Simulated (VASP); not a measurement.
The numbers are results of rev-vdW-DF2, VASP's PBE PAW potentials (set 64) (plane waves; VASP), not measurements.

The input files of a VASP run:

KPOINTS:
```
k-points along high-symmetry lines
15
Line-mode
Reciprocal
  0.000000   0.000000   0.000000 ! GAMMA
  0.500000  -0.500000   0.500000 ! H

  0.500000  -0.500000   0.500000 ! H
  0.000000  -0.000000   0.500000 ! N

  0.000000  -0.000000   0.500000 ! N
  0.000000   0.000000   0.000000 ! GAMMA

  0.000000   0.000000   0.000000 ! GAMMA
  0.250000   0.250000   0.250000 ! P

  0.250000   0.250000   0.250000 ! P
  0.500000  -0.500000   0.500000 ! H

  0.250000   0.250000   0.250000 ! P
  0.000000  -0.000000   0.500000 ! N
```

INCAR:
```
PARAM2 = 0.7114
EDIFF = 1E-7   # SCF stop (eV)
LWAVE = .FALSE.
AGGAC = 0.0
SYSTEM = Na
LUSE_VDW = .TRUE.
ENCUT = 520   # plane-wave cut-off (eV)
LASPH = .TRUE.
SIGMA = 0.05
ALGO = Normal
LORBIT = 11   # lm-projected
LCHARG = .FALSE.
NELM = 100   # most electronic steps
PARAM1 = 0.1234568
GGA = MK
LREAL = .FALSE.   # projection in real space or not
PREC = Accurate
ZAB_VDW = -1.8867
ICHARG = 11
ISMEAR = 0
```

### POSCAR
```
Na
1.0
 -2.0837890437   2.0837890437   2.0837890437
  2.0837890437  -2.0837890437   2.0837890437
  2.0837890437   2.0837890437  -2.0837890437
Na
1
Cart
  0.0000000000   0.0000000000   0.0000000000
```

POTCAR, in this order: Na_pv (PBE.64 set). Program: vasp_std. Read from the step before: CHGCAR.

The run wrote:

**OUTCAR**
```
 ion  position               nearest neighbor table
   1  0.000  0.000  0.000-
  LATTYP: Found a body centered cubic cell.
 ALAT       =     4.1675780874
 Subroutine PRICEL returns:
 Original cell was already a primitive cell.
 Subroutine GETGRP returns: Found 48 space group operations
The static configuration has the point symmetry O_h .
The dynamic configuration has the point symmetry O_h .
 Subroutine INISYM returns: Found 48 space group operations
   k-points           NKPTS =     90   k-points in BZ     NKDIM =     90   number of bands    NBANDS=      7
   number of dos      NEDOS =    301   number of ions     NIONS =      1
   total plane-waves  NPLWV =  21952
   dimension x,y,z NGX =    28 NGY =   28 NGZ =   28
   dimension x,y,z NGXF=    56 NGYF=   56 NGZF=   56
   ions per type =               1
   PREC   = accura    normal or accurate (medium, high low for compatibility)
   ISTART =      0    job   : 0-new  1-cont  2-samecut
   ICHARG =     11    charge: 1-file 2-atom 10-const
   ISPIN  =      1    spin polarized calculation?
   LNONCOLLINEAR =      F non collinear calculations
   LSORBIT =      F    spin-orbit coupling
   INIWAV =      1    electr: 0-lowe 1-rand  2-diag
   ENCUT  =  520.0 eV  38.22 Ry    6.18 a.u.   6.71  6.71  6.71*2*pi/ulx,y,z
   NELM   =    100;   NELMIN=  2; NELMDL= -5     # of ELM steps
   EDIFF  = 0.1E-06   stopping-criterion for ELM
   LREAL  =      F    real-space projection
   NLSPLINE    = F    spline interpolate recip. space projectors
   LMAXMIX     =    2 max onsite mixed and CHGCAR
   VOSKOWN=      0    Vosko Wilk Nusair interpolation
   EDIFFG = 0.1E-05   stopping-criterion for IOM
   NSW    =      0    number of steps for IOM
   NBLOCK =      1;   KBLOCK =      1    inner block; outer block
   IBRION =     -1    ionic relax: 0-MD 1-quasi-New 2-CG
   NFREE  =      0    steps in history (QN), initial steepest desc. (CG)
   ISIF   =      2    stress and relaxation
   ISYM   =      2    0-nonsym 1-usesym 2-fastsym
   TEIN   =    0.0    initial temperature
   TEBEG  =    0.0;   TEEND  =   0.0 temperature during run
   SMASS  =  -3.00    Nose mass-parameter (am)
...
```

### OSZICAR
```
       N       E                     dE             d eps       ncg     rms          rms(c)
DAV:   1     0.224378472459E+02    0.22438E+02   -0.39282E+03  1260   0.831E+02
DAV:   2     0.913833989476E+00   -0.21524E+02   -0.21508E+02  1302   0.140E+02
DAV:   3     0.501701565890E+00   -0.41213E+00   -0.41213E+00  1680   0.275E+01
DAV:   4     0.498582274119E+00   -0.31193E-02   -0.31193E-02  1617   0.205E+00
DAV:   5     0.498534261888E+00   -0.48012E-04   -0.48012E-04  1582   0.216E-01
DAV:   6     0.498533029659E+00   -0.12322E-05   -0.12324E-05  1652   0.297E-02
DAV:   7     0.498532993403E+00   -0.36256E-07   -0.36335E-07  1463   0.471E-03
   1 F= 0.49853299E+00 E0= 0.49886514E+00  d E =-.664289E-03
```

**OUTCAR**
```
 val. band max:        1.3108516384   @ k =   0.0714   0.0714   0.4286

 cond. band min:       1.3313202979   @ k =   0.1071  -0.1071   0.5000



 k-point     1 :       0.0000    0.0000    0.0000
  band No.  band energies     occupation
      1     -24.6439      2.00000
      2     -24.6439      2.00000
      3     -24.6439      2.00000
      4      -2.9599      2.00000
      5      12.2496      0.00000
      6      12.2497      0.00000
      7      12.2497      0.00000

 k-point     2 :       0.0357   -0.0357    0.0357
  band No.  band energies     occupation
      1     -24.6446      2.00000
      2     -24.6443      2.00000
      3     -24.6443      2.00000
      4      -2.9142      2.00000
      5      11.7343      0.00000
      6      11.7343      0.00000
      7      12.2935      0.00000

 k-point     3 :       0.0714   -0.0714    0.0714
  band No.  band energies     occupation
      1     -24.6464      2.00000
      2     -24.6452      2.00000
      3     -24.6452      2.00000
      4      -2.7771      2.00000
      5      10.8637      0.00000
      6      10.8638      0.00000
      7      11.2906      0.00000

 k-point     4 :       0.1071   -0.1071    0.1071
  band No.  band energies     occupation
      1     -24.6493      2.00000
      2     -24.6468      2.00000
      3     -24.6468      2.00000
      4      -2.5495      2.00000
      5       9.9953      0.00000
      6       9.9953      0.00000
      7      10.2852      0.00000

 k-point     5 :       0.1429   -0.1429    0.1429
  band No.  band energies     occupation
      1     -24.6528      2.00000
      2     -24.6489      2.00000
      3     -24.6489      2.00000
      4      -2.2325      2.00000
      5       9.1864      0.00000
      6       9.1864      0.00000
      7       9.3644      0.00000

 k-point     6 :       0.1786   -0.1786    0.1786
  band No.  band energies     occupation
      1     -24.6567      2.00000
      2     -24.6515      2.00000
...
```

The density is held fixed in this step, so its total energy and stress have no physical meaning. Na is a metal: the small gap between the printed band edges is an artefact of the few k-points along lines. The occupations are also filled over these lines alone, so they don't show the true Fermi level, which needs a uniform mesh.

The compound is Na in the bcc structure. It was relaxed first, which changed the volume by -6 %.
